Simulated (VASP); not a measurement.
Here is the system:

```
AsB
1.0
    0.00000     2.40822     2.40822
    2.40822     0.00000     2.40822
    2.40822     2.40822     0.00000
B As
1 1
Direct
  0.03114   0.96886   0.03114
  0.25000   0.25000   0.25000
```

These are PBE GGA, VASP's PBE PAW potentials (set 64) (plane waves; VASP 6.6.1) values and carry that method's errors. Numerical set-up: 600 eV cut-off, 10×10×10 Γ-centred mesh, Gaussian smearing of 0.050 eV, potentials B As.

Task: Give the force on each atom (eV/Å).

Result: 
```tsv
atom	Fx	Fy	Fz
B1	0.000	-2.325	0.000
As2	0.000	2.325	0.000
```

Task: Give the stress tensor in GPa (positive for a compressed cell).

Result: 
```
1.98  0.00  5.85
0.00  0.13  0.00
5.85  0.00  1.98
```
The pressure is its mean diagonal, 1.36 GPa.

The compound is BAs in the zinc blende structure. This cell was strained or had an atom moved on purpose.
